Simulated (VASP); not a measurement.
A convergence study with VASP on TiSe2 (1T layered): one setting is varied, all else stays as given below, so the limit is that of these other settings.

```yaml
crystal:
  lattice:
    - [1.77000, -3.06573, 0.00000]
    - [1.77000, 3.06573, 0.00000]
    - [0.00000, 0.00000, 6.01000]
  atoms:
    - { symbol: Ti, position: [0.00000, 0.00000, 0.00000] }
    - { symbol: Se, position: [0.33333, 0.66667, 0.25500] }
    - { symbol: Se, position: [0.66667, 0.33333, 0.74500] }
```

All values below come from PBE GGA, VASP's PBE PAW potentials (set 64) (plane waves; VASP 6.6.1). The tightest run used: 550 eV cut-off, 19×19×10 Γ-centred mesh, tetrahedra with Blöchl corrections, potentials Ti_sv Se.

Problem. The settings run are 3×3×2 mesh; 4×4×2 mesh; 5×5×3 mesh; 6×6×3 mesh; 7×7×4 mesh; 8×8×4 mesh; 9×9×5 mesh; 10×10×5 mesh; 11×11×6 mesh; 12×12×7 mesh; 13×13×7 mesh; 14×14×8 mesh; 15×15×8 mesh; 16×16×9 mesh; 17×17×9 mesh; 18×18×10 mesh; 19×19×10 mesh. From which on does the energy per atom stay within 0.005 eV/atom of the tightest run?

Solution. From 6×6×3 mesh on: it is off by 0.0049 there and by no more than 0.005 in any finer run, while 5×5×3 mesh is off by 0.0149.
```tsv
setting	E (eV/atom)	pressure (GPa)	irreducible k-points	difference judged (eV/atom)
3×3×2 mesh	-5.9543	2.54	6	0.1038
4×4×2 mesh	-6.0152	2.03	8	0.0430
5×5×3 mesh	-6.0433	1.74	12	0.0149
6×6×3 mesh	-6.0533	1.63	17	0.0049
7×7×4 mesh	-6.0572	1.55	28	0.0009
8×8×4 mesh	-6.0589	1.50	35	0.0007
9×9×5 mesh	-6.0592	1.48	50	0.0010
10×10×5 mesh	-6.0592	1.47	58	0.0010
11×11×6 mesh	-6.0590	1.46	84	0.0009
12×12×7 mesh	-6.0589	1.46	112	0.0007
13×13×7 mesh	-6.0587	1.45	126	0.0006
14×14×8 mesh	-6.0586	1.45	168	0.0004
15×15×8 mesh	-6.0585	1.44	192	0.0003
16×16×9 mesh	-6.0583	1.44	234	0.0002
17×17×9 mesh	-6.0583	1.44	261	0.0001
18×18×10 mesh	-6.0582	1.44	330	0.0000
19×19×10 mesh	-6.0582	1.44	360	0.0000
```

The compound is TiSe2 in the 1T layered structure. The cell was not relaxed at this level.
